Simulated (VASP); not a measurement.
All values below come from PBE GGA with D3 dispersion (Becke-Johnson damping), VASP's PBE PAW potentials (set 64) (plane waves; VASP).

A VASP calculation is set up with these files.

**POSCAR**
```
Ag2O
1
    4.7608750797     0.0000000000     0.0000000000
   -0.0000000000     4.7608750797     0.0000000000
    0.0000000000     0.0000000000     4.7608750797
Ag O
4 2
Direct
  0.7500000000   0.2500000000   0.7500000000
  0.2500000000   0.7500000000   0.7500000000
  0.7500000000   0.7500000000   0.2500000000
  0.2500000000   0.2500000000   0.2500000000
  0.0000000000   1.0000000000   1.0000000000
  0.5000000000   0.5000000000   0.5000000000
```

### INCAR
```
ALGO = Normal
EDIFF = 1E-6
EDIFFG = -0.02
ENCUT = 520
GGA = PE
IBRION = 2
ISIF = 3
ISMEAR = 1
IVDW = 12
LASPH = .TRUE.
LCHARG = .FALSE.
LMAXMIX = 4
LREAL = .FALSE.
LWAVE = .FALSE.
NELM = 100
NSW = 60
PREC = Accurate
SIGMA = 0.1
SYSTEM = Ag2O
```

### KPOINTS
```
Automatic mesh
0
Gamma
6 6 6
0 0 0
```

POTCAR, in this order: Ag O (PBE.64 set). Program: vasp_std.

Output

**OUTCAR**
```
 ion  position               nearest neighbor table
   1  0.750  0.250  0.750-   5 2.06   6 2.06   4 3.37   2 3.37   3 3.37   3 3.37   4 3.37   2 3.37
                             3 3.37   3 3.37   2 3.37   4 3.37   4 3.37   2 3.37
   2  0.250  0.750  0.750-   5 2.06   6 2.06   4 3.37   1 3.37   3 3.37   3 3.37   4 3.37   1 3.37
                             4 3.37   4 3.37   1 3.37   3 3.37   3 3.37   1 3.37
   3  0.750  0.750  0.250-   5 2.06   6 2.06   4 3.37   1 3.37   2 3.37   1 3.37   2 3.37   1 3.37
                             4 3.37   1 3.37   2 3.37   4 3.37   2 3.37   4 3.37
   4  0.250  0.250  0.250-   5 2.06   6 2.06   3 3.37   1 3.37   2 3.37   1 3.37   2 3.37   2 3.37
                             3 3.37   2 3.37   1 3.37   3 3.37   1 3.37   3 3.37
   5  0.000  0.000  0.000-   1 2.06   2 2.06   3 2.06   4 2.06
   6  0.500  0.500  0.500-   1 2.06   2 2.06   3 2.06   4 2.06
  LATTYP: Found a simple cubic cell.
 ALAT       =     4.7608750797
 Subroutine PRICEL returns:
 Original cell was already a primitive cell.
 Subroutine GETGRP returns: Found 48 space group operations
The static configuration has the point symmetry T_d .
 The point group associated with its full space group is O_h .
The dynamic configuration has the point symmetry T_d .
 Subroutine INISYM returns: Found 48 space group operations
 Subroutine IBZKPT returns following result:
 Found     20 irreducible k-points:

 Following reciprocal coordinates:
            Coordinates               Weight
...
```

### OSZICAR
```
       N       E                     dE             d eps       ncg     rms          rms(c)
DAV:   1     0.392266245107E+03    0.39227E+03   -0.29037E+04  1320   0.164E+03
DAV:   2    -0.284357126666E+01   -0.39511E+03   -0.38207E+03  1454   0.368E+02
DAV:   3    -0.252642482393E+02   -0.22421E+02   -0.22140E+02  1505   0.855E+01
DAV:   4    -0.255268362750E+02   -0.26259E+00   -0.26230E+00  1410   0.996E+00
DAV:   5    -0.255295391562E+02   -0.27029E-02   -0.27016E-02  1555   0.953E-01    0.209E+01
DAV:   6    -0.217537579508E+02    0.37758E+01   -0.25255E+01  1628   0.366E+01    0.122E+01
DAV:   7    -0.214553067633E+02    0.29845E+00   -0.23412E+00  1476   0.126E+01    0.880E+00
DAV:   8    -0.215623620696E+02   -0.10706E+00   -0.15584E+00  1400   0.672E+00    0.403E+00
DAV:   9    -0.214365188397E+02    0.12584E+00   -0.37687E-01  1627   0.384E+00    0.966E-01
DAV:  10    -0.214342878110E+02    0.22310E-02   -0.40287E-02  1355   0.113E+00    0.217E-01
DAV:  11    -0.214342821716E+02    0.56394E-05   -0.87621E-04  1551   0.173E-01    0.141E-01
DAV:  12    -0.214343084135E+02   -0.26242E-04   -0.15563E-04  1363   0.994E-02    0.409E-02
DAV:  13    -0.214342858150E+02    0.22599E-04   -0.10384E-04  1876   0.799E-02    0.121E-02
DAV:  14    -0.214342867968E+02   -0.98185E-06   -0.11717E-05  1315   0.212E-02    0.108E-02
DAV:  15    -0.214342862330E+02    0.56380E-06   -0.32838E-06  1105   0.109E-02
   1 F= -.23314974E+02 E0= -.23315121E+02  d E =-.233150E+02
       N       E                     dE             d eps       ncg     rms          rms(c)
DAV:   1    -0.214607088002E+02   -0.26422E-01   -0.65150E-01  1410   0.627E+00    0.139E+00
DAV:   2    -0.214225543345E+02    0.38154E-01   -0.17083E-01  1517   0.275E+00    0.534E-01
DAV:   3    -0.214218656699E+02    0.68866E-03   -0.23661E-03  1577   0.425E-01    0.355E-01
DAV:   4    -0.214216948071E+02    0.17086E-03   -0.46342E-04  1390   0.155E-01    0.140E-01
DAV:   5    -0.214216670659E+02    0.27741E-04   -0.69861E-05  1471   0.806E-02    0.907E-03
DAV:   6    -0.214216672949E+02   -0.22901E-06   -0.22440E-05  1476   0.267E-02    0.829E-03
DAV:   7    -0.214216676820E+02   -0.38711E-06   -0.27569E-06  1045   0.940E-03
   2 F= -.23315761E+02 E0= -.23315908E+02  d E =-.786631E-03
```

File OUTCAR:
```
------------------------ aborting loop because EDIFF is reached ----------------------------------------
 Edisp (eV)   -1.89409
  FORCE on cell =-STRESS in cart. coord.  units (eV):
  Direction    XX          YY          ZZ          XY          YZ          ZX
  --------------------------------------------------------------------------------------
  Total       0.08262     0.08262     0.08262     0.00000     0.00000     0.00000
  in kB       1.23538     1.23538     1.23538     0.00000     0.00000     0.00000
  external pressure =        1.24 kB  Pullay stress =        0.00 kB
  volume of cell :      107.15
      direct lattice vectors                 reciprocal lattice vectors
     4.749620425  0.000000000  0.000000000     0.210543140 -0.000000000 -0.000000000
     0.000000000  4.749620425 -0.000000000    -0.000000000  0.210543140  0.000000000
     0.000000000 -0.000000000  4.749620425    -0.000000000  0.000000000  0.210543140
  FREE ENERGIE OF THE ION-ELECTRON SYSTEM (eV)
  ---------------------------------------------------
  free  energy   TOTEN  =       -23.3157609312 eV

  energy  without entropy=      -23.3162011270  energy(sigma->0) =      -23.31590766

 reached required accuracy - stopping structural energy minimisation
```
(Selected blocks of OUTCAR.)

### CONTCAR
```
Ag2O
   1.00000000000000
     4.7496204245634255    0.0000000000000000    0.0000000000000000
     0.0000000000000000    4.7496204245634255   -0.0000000000000000
     0.0000000000000000   -0.0000000000000000    4.7496204245634255
  Ag              O
     4     2
Direct
     0.7500000000000000    0.2500000000000000    0.7500000000000000
     0.2500000000000000    0.7500000000000000    0.7500000000000000
     0.7500000000000000    0.7500000000000000    0.2500000000000000
     0.2500000000000000    0.2500000000000000    0.2500000000000000
     0.0000000000000000    0.0000000000000000    0.0000000000000000
     0.5000000000000000    0.5000000000000000    0.5000000000000000
```

The compound is Ag2O in the cuprite structure. This run relaxes it. Symmetry was kept, so distortions that lower it aren't found. The start is the result of an earlier pass.
